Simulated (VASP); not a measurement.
Output of a VASP run:

OUTCAR:
```
 ion  position               nearest neighbor table
   1  0.000  0.500  0.500-   2 2.63   3 2.63   4 2.63   3 2.63   4 2.63   2 2.63   4 2.63   4 2.63
                             2 2.63   3 2.63   3 2.63   2 2.63
   2  0.500  0.000  0.500-   1 2.63   3 2.63   4 2.63   3 2.63   4 2.63   1 2.63   3 2.63   3 2.63
                             1 2.63   4 2.63   4 2.63   1 2.63
   3  0.500  0.500  0.000-   1 2.63   2 2.63   4 2.63   1 2.63   2 2.63   2 2.63   4 2.63   2 2.63
                             1 2.63   4 2.63   1 2.63   4 2.63
   4  0.000  0.000  0.000-   1 2.63   2 2.63   3 2.63   1 2.63   2 2.63   1 2.63   3 2.63   1 2.63
                             2 2.63   3 2.63   2 2.63   3 2.63
  LATTYP: Found a simple cubic cell.
 ALAT       =     3.7147251490
 Subroutine PRICEL returns:
 Original cell was already a primitive cell.
 Subroutine GETGRP returns: Found 48 space group operations
The static configuration has the point symmetry O_h .
The dynamic configuration has the point symmetry O_h .
 Subroutine INISYM returns: Found 48 space group operations
 Subroutine IBZKPT returns following result:
 Found     35 irreducible k-points:

 Following reciprocal coordinates:
            Coordinates               Weight
  0.000000  0.000000  0.000000      1.000000
  0.125000  0.000000  0.000000      6.000000
  0.250000  0.000000  0.000000      6.000000
  0.375000  0.000000  0.000000      6.000000
  0.500000  0.000000  0.000000      3.000000
  0.125000  0.125000  0.000000     12.000000
  0.250000  0.125000  0.000000     24.000000
  0.375000  0.125000  0.000000     24.000000
  0.500000  0.125000  0.000000     12.000000
  0.250000  0.250000  0.000000     12.000000
  0.375000  0.250000  0.000000     24.000000
  0.500000  0.250000  0.000000     12.000000
  0.375000  0.375000  0.000000     12.000000
  0.500000  0.375000  0.000000     12.000000
  0.500000  0.500000  0.000000      3.000000
  0.125000  0.125000  0.125000      8.000000
  0.250000  0.125000  0.125000     24.000000
  0.375000  0.125000  0.125000     24.000000
  0.500000  0.125000  0.125000     12.000000
  0.250000  0.250000  0.125000     24.000000
  0.375000  0.250000  0.125000     48.000000
  0.500000  0.250000  0.125000     24.000000
  0.375000  0.375000  0.125000     24.000000
  0.500000  0.375000  0.125000     24.000000
  0.500000  0.500000  0.125000      6.000000
  0.250000  0.250000  0.250000      8.000000
  0.375000  0.250000  0.250000     24.000000
  0.500000  0.250000  0.250000     12.000000
  0.375000  0.375000  0.250000     24.000000
  0.500000  0.375000  0.250000     24.000000
  0.500000  0.500000  0.250000      6.000000
  0.375000  0.375000  0.375000      8.000000
  0.500000  0.375000  0.375000     12.000000
  0.500000  0.500000  0.375000      6.000000
  0.500000  0.500000  0.500000      1.000000
   k-points           NKPTS =     35   k-points in BZ     NKDIM =     35   number of bands    NBANDS=     26
   number of dos      NEDOS =    301   number of ions     NIONS =      4
   total plane-waves  NPLWV =  21952
   dimension x,y,z NGX =    28 NGY =   28 NGZ =   28
   dimension x,y,z NGXF=    56 NGYF=   56 NGZF=   56
   ions per type =               3   1
   PREC   = accura    normal or accurate (medium, high low for compatibility)
   ISTART =      0    job   : 0-new  1-cont  2-samecut
   ICHARG =      2    charge: 1-file 2-atom 10-const
   ISPIN  =      1    spin polarized calculation?
   LNONCOLLINEAR =      F non collinear calculations
   LSORBIT =      F    spin-orbit coupling
   INIWAV =      1    electr: 0-lowe 1-rand  2-diag
   ENCUT  =  520.0 eV  38.22 Ry    6.18 a.u.   6.91  6.91  6.91*2*pi/ulx,y,z
   NELM   =    100;   NELMIN=  2; NELMDL= -5     # of ELM steps
   EDIFF  = 0.1E-05   stopping-criterion for ELM
   LREAL  =      F    real-space projection
   NLSPLINE    = F    spline interpolate recip. space projectors
   LMAXMIX     =    6 max onsite mixed and CHGCAR
   VOSKOWN=      0    Vosko Wilk Nusair interpolation
   EDIFFG = -.2E-01   stopping-criterion for IOM
   NSW    =     60    number of steps for IOM
   NBLOCK =      1;   KBLOCK =     60    inner block; outer block
...
```

### OSZICAR
```
       N       E                     dE             d eps       ncg     rms          rms(c)
DAV:   1     0.369721019200E+03    0.36972E+03   -0.20768E+04  1876   0.277E+03
DAV:   2     0.289970652577E+02   -0.34072E+03   -0.33071E+03  1824   0.447E+02
DAV:   3    -0.525401574715E+01   -0.34251E+02   -0.32313E+02  2232   0.181E+02
DAV:   4    -0.639127548989E+01   -0.11373E+01   -0.11301E+01  2536   0.370E+01
DAV:   5    -0.640323266476E+01   -0.11957E-01   -0.11945E-01  2674   0.323E+00    0.160E+01
DAV:   6    -0.473644328900E+01    0.16668E+01   -0.25272E+01  2066   0.114E+02    0.705E+00
DAV:   7    -0.376905927847E+01    0.96738E+00   -0.64760E+00  2260   0.834E+01    0.520E+00
DAV:   8    -0.374337493538E+01    0.25684E-01   -0.40607E-01  2676   0.912E+00    0.330E+00
DAV:   9    -0.373890553268E+01    0.44694E-02   -0.25331E-01  2788   0.124E+01    0.177E+00
DAV:  10    -0.371625010463E+01    0.22655E-01   -0.11294E-01  2966   0.904E+00    0.165E-01
DAV:  11    -0.371698645508E+01   -0.73635E-03   -0.10147E-02  2556   0.114E+00    0.197E-01
DAV:  12    -0.371683347839E+01    0.15298E-03   -0.35525E-04  2782   0.250E-01    0.581E-02
DAV:  13    -0.371681296889E+01    0.20509E-04   -0.14885E-04  2710   0.131E-01    0.878E-03
DAV:  14    -0.371681287517E+01    0.93727E-07   -0.84479E-06  1846   0.344E-02
   1 F= -.37168129E+01 E0= -.37162212E+01  d E =-.371681E+01
       N       E                     dE             d eps       ncg     rms          rms(c)
DAV:   1    -0.644974333093E+01   -0.27329E+01   -0.48264E+01  2030   0.135E+02    0.125E+01
DAV:   2    -0.435734224468E+01    0.20924E+01   -0.18980E+01  1922   0.106E+02    0.437E+00
DAV:   3    -0.383536330540E+01    0.52198E+00   -0.39148E+00  2082   0.516E+01    0.336E+00
DAV:   4    -0.375518602394E+01    0.80177E-01   -0.18314E-01  2660   0.108E+01    0.206E+00
DAV:   5    -0.372744062551E+01    0.27745E-01   -0.11145E-01  2874   0.821E+00    0.931E-01
DAV:   6    -0.372131274072E+01    0.61279E-02   -0.25421E-02  2860   0.328E+00    0.180E-01
DAV:   7    -0.372139518282E+01   -0.82442E-04   -0.49467E-03  2774   0.936E-01    0.955E-02
DAV:   8    -0.372135230153E+01    0.42881E-04   -0.65340E-04  2726   0.363E-01    0.263E-02
DAV:   9    -0.372134764179E+01    0.46597E-05   -0.37968E-05  2306   0.768E-02    0.117E-02
DAV:  10    -0.372134759186E+01    0.49929E-07   -0.18960E-06  1246   0.221E-02
   2 F= -.37213476E+01 E0= -.37212021E+01  d E =-.453472E-02
       N       E                     dE             d eps       ncg     rms          rms(c)
DAV:   1    -0.443229223937E+01   -0.71094E+00   -0.10663E+01  2030   0.595E+01    0.679E+00
DAV:   2    -0.403867107366E+01    0.39362E+00   -0.64633E+00  1988   0.600E+01    0.330E+00
DAV:   3    -0.375233784115E+01    0.28633E+00   -0.15276E+00  2018   0.388E+01    0.117E+00
DAV:   4    -0.374913345009E+01    0.32044E-02   -0.92879E-02  2508   0.335E+00    0.101E+00
DAV:   5    -0.374322221521E+01    0.59112E-02   -0.29986E-02  2864   0.403E+00    0.328E-01
DAV:   6    -0.374159983517E+01    0.16224E-02   -0.41926E-03  2720   0.108E+00    0.212E-01
DAV:   7    -0.374126740177E+01    0.33243E-03   -0.19073E-03  2800   0.716E-01    0.201E-02
DAV:   8    -0.374127381356E+01   -0.64118E-05   -0.19136E-04  1976   0.141E-01    0.102E-02
DAV:   9    -0.374127409564E+01   -0.28209E-06   -0.27785E-06  1560   0.187E-02
   3 F= -.37412741E+01 E0= -.37409376E+01  d E =-.244612E-01
```

**OUTCAR**
```
------------------------ aborting loop because EDIFF is reached ----------------------------------------
  FORCE on cell =-STRESS in cart. coord.  units (eV):
  Direction    XX          YY          ZZ          XY          YZ          ZX
  --------------------------------------------------------------------------------------
  Total        0.0386770      0.0386770      0.0386770     -0.0000000     -0.0000000      0.0000000
  in kB        1.1723988      1.1723988      1.1723988     -0.0000000     -0.0000000      0.0000000
  external PRESSURE =       1.1723988 kB  Pullay stress =       0.0000000 kB
  volume of cell :       52.86
      direct lattice vectors                 reciprocal lattice vectors
     3.752864202  0.000000000  0.000000000     0.266463146 -0.000000000  0.000000000
     0.000000000  3.752864202 -0.000000000     0.000000000  0.266463146 -0.000000000
    -0.000000000  0.000000000  3.752864202    -0.000000000  0.000000000  0.266463146
  FREE ENERGIE OF THE ION-ELECTRON SYSTEM (eV)
  ---------------------------------------------------
  free  energy   TOTEN  =        -3.7412740956 eV

  energy  without entropy=       -3.7402645307  energy(sigma->0) =       -3.74093757

 reached required accuracy - stopping structural energy minimisation
```
(Selected blocks of OUTCAR.)

### POSCAR
```
Cu3Au
1
    3.7147251490     0.0000000000    -0.0000000000
    0.0000000000     3.7147251490     0.0000000000
    0.0000000000     0.0000000000     3.7147251490
Cu Au
3 1
Direct
  0.0000000000   0.5000000000   0.5000000000
  0.5000000000   0.0000000000   0.5000000000
  0.5000000000   0.5000000000   0.0000000000
  0.0000000000   0.0000000000   0.0000000000
```

Reconstruct the remaining input files.

This is not unique; one that fits is the input of the run itself, optB86b-vdW, plane waves, VASP's PBE PAW potentials (set 64).

INCAR:
```
AGGAC = 0.0
ALGO = Normal
EDIFF = 1E-6
EDIFFG = -0.02
ENCUT = 520
GGA = MK
IBRION = 2
ISIF = 3
ISMEAR = 1
LASPH = .TRUE.
LCHARG = .FALSE.
LMAXMIX = 6
LREAL = .FALSE.
LUSE_VDW = .TRUE.
LWAVE = .FALSE.
NELM = 100
NSW = 60
PARAM1 = 0.1234
PARAM2 = 1.0
PREC = Accurate
SIGMA = 0.1
SYSTEM = Cu3Au
```

**KPOINTS**
```
K-points
0
gamma
 8 8 8
```

POTCAR, in this order: Cu Au (PBE.64 set). Program: vasp_std.

Energy and stress use the plane-wave basis of the starting cell.

The compound is Cu3Au in the L1_2 structure. This run relaxes it. Symmetry was kept, so distortions that lower it aren't found. The start is the result of an earlier pass.
